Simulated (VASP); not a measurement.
Computed with RPBE GGA, VASP's PBE PAW potentials (set 64) (plane waves; VASP).

Input for VASP

### INCAR
```
! general
SYSTEM  = MnO2
PREC    = Accurate
ENCUT   = 520
LREAL   = F
LASPH   = T   ! aspherical one-centre terms
ICHARG  = 11   ! fixed density

! electronic loop
EDIFF   = 1E-7
NELM    = 100   ! most electronic steps
ALGO    = Normal   ! blocked Davidson
LMAXMIX = 4   ! l cut-off of mixed one-centre charges

! smearing
ISMEAR  = 0
SIGMA   = 0.05

! functional
GGA     = RP   ! RPBE

! spin
ISPIN   = 2   ! spin-polarised
MAGMOM  = 2.6 -2.6 -0.0 2*0.0 -0.0

! output
LWAVE   = F
LCHARG  = F
LORBIT  = 11   ! lm-projected
```

### KPOINTS
```
k-points along high-symmetry lines
8
Line-mode
Reciprocal
  0.000000   0.000000   0.000000 ! GAMMA
  0.500000   0.500000   0.000000 ! Y

  0.500000   0.500000   0.000000 ! Y
  0.500000   0.500000   0.000000 ! C_0

  0.500000  -0.500000   0.000000 ! SIGMA_0
  0.000000   0.000000   0.000000 ! GAMMA

  0.000000   0.000000   0.000000 ! GAMMA
  0.000000   0.000000   0.500000 ! Z

  0.000000   0.000000   0.500000 ! Z
  0.500000  -0.500000   0.500000 ! A_0

  0.500000   0.500000   0.500000 ! E_0
  0.500000   0.500000   0.500000 ! T

  0.500000   0.500000   0.500000 ! T
  0.500000   0.500000   0.000000 ! Y

  0.000000   0.000000   0.000000 ! GAMMA
  0.500000   0.000000   0.000000 ! S

  0.500000   0.000000   0.000000 ! S
  0.500000   0.000000   0.500000 ! R

  0.500000   0.000000   0.500000 ! R
  0.000000   0.000000   0.500000 ! Z

  0.000000   0.000000   0.500000 ! Z
  0.500000   0.500000   0.500000 ! T
```

**POSCAR**
```
MnO2
1.0
  4.4710628454   0.0000000000   0.0000000000
  0.0000000000   4.4710628454   0.0000000000
  0.0000000000   0.0000000000   2.9043655949
Mn O
2 4
Cart
  0.0000000000   0.0000000000   0.0000000000
  2.2355314227   2.2355314227   1.4521827974
  1.3638985955   1.3638985955   0.0000000000
  3.5994300182   0.8716328272   1.4521827974
  0.8716328272   3.5994300182   1.4521827974
  3.1071642499   3.1071642499   0.0000000000
```

POTCAR, in this order: Mn_pv O (PBE.64 set). Program: vasp_std. Read from the step before: CHGCAR.

What VASP printed:

**OSZICAR**
```
       N       E                     dE             d eps       ncg     rms          rms(c)
DAV:   1     0.577291818898E+03    0.57729E+03   -0.29854E+04 10800   0.204E+03
DAV:   2     0.943594062988E+01   -0.56786E+03   -0.54261E+03 11794   0.561E+02
DAV:   3    -0.422878447735E+02   -0.51724E+02   -0.49185E+02 13016   0.165E+02
DAV:   4    -0.447165171132E+02   -0.24287E+01   -0.19297E+01 12538   0.298E+01
DAV:   5    -0.447850618208E+02   -0.68545E-01   -0.66913E-01 11726   0.483E+00
DAV:   6    -0.447873410024E+02   -0.22792E-02   -0.22191E-02 11444   0.757E-01
DAV:   7    -0.447874192112E+02   -0.78209E-04   -0.78203E-04 12914   0.137E-01
DAV:   8    -0.447874210948E+02   -0.18835E-05   -0.18832E-05 11590   0.238E-02
DAV:   9    -0.447874211550E+02   -0.60241E-07   -0.60340E-07  9706   0.493E-03
   1 F= -.44787421E+02 E0= -.44785828E+02  d E =-.318667E-02  mag=    -0.0000
```

### OUTCAR
```



 magnetization (x)

# of ion       s       p       d       tot
------------------------------------------
    1        0.015   0.023   2.503   2.541
    2       -0.015  -0.023  -2.503  -2.541
    3       -0.001   0.004   0.000   0.002
    4        0.001  -0.004   0.000  -0.002
    5        0.001  -0.004   0.000  -0.002
    6       -0.001   0.004   0.000   0.002
--------------------------------------------------
tot          0.000   0.000   0.000   0.000
```
(Selected blocks of OUTCAR.)

OUTCAR:
```
 val. band max:        4.8595504906   @ k =   0.0714   0.0714   0.0000

 cond. band min:       4.8835132833   @ k =   0.3571   0.3571   0.0000



 spin component 1

 k-point     1 :       0.0000    0.0000    0.0000
  band No.  band energies     occupation
      1     -45.7709      1.00000
      2     -45.6919      1.00000
      3     -45.5984      1.00000
      4     -42.8329      1.00000
      5     -42.7698      1.00000
      6     -42.7434      1.00000
      7     -14.6786      1.00000
      8     -12.9764      1.00000
      9     -12.6938      1.00000
     10     -12.5957      1.00000
     11      -2.4621      1.00000
     12      -1.6282      1.00000
     13      -0.9280      1.00000
     14      -0.4881      1.00000
     15      -0.0271      1.00000
     16       1.1951      1.00000
     17       1.2771      1.00000
     18       1.7179      1.00000
     19       2.6051      1.00000
     20       2.6171      1.00000
     21       3.3371      1.00000
     22       3.4085      1.00000
     23       3.9208      1.00000
     24       3.9988      1.00000
     25       4.5889      1.00000
     26       4.7668      0.99626
     27       5.4251      0.00000
     28       6.0634      0.00000
     29       6.9318      0.00000
     30       7.9599      0.00000

 k-point     2 :       0.0714    0.0714    0.0000
  band No.  band energies     occupation
      1     -45.7709      1.00000
      2     -45.6919      1.00000
      3     -45.5984      1.00000
      4     -42.8329      1.00000
      5     -42.7699      1.00000
      6     -42.7434      1.00000
      7     -14.6433      1.00000
      8     -13.0141      1.00000
      9     -12.7026      1.00000
     10     -12.6030      1.00000
     11      -2.4124      1.00000
     12      -1.5620      1.00000
     13      -0.8710      1.00000
     14      -0.4907      1.00000
     15      -0.0003      1.00000
     16       1.0500      1.00000
     17       1.3002      1.00000
...
```

The density is held fixed in this step, so its total energy and stress have no physical meaning. The site moments are likewise averages over the k-points of the path only.

The printed band edges are no band gap: RPBE makes this cell a metal. At Γ 26 bands of this spin are filled, though the 50 electrons would fill only 25 in an insulator.

The compound is MnO2 in the rutile structure, with a collinear antiferromagnetic order that stands in for the real helical one. It was relaxed first.
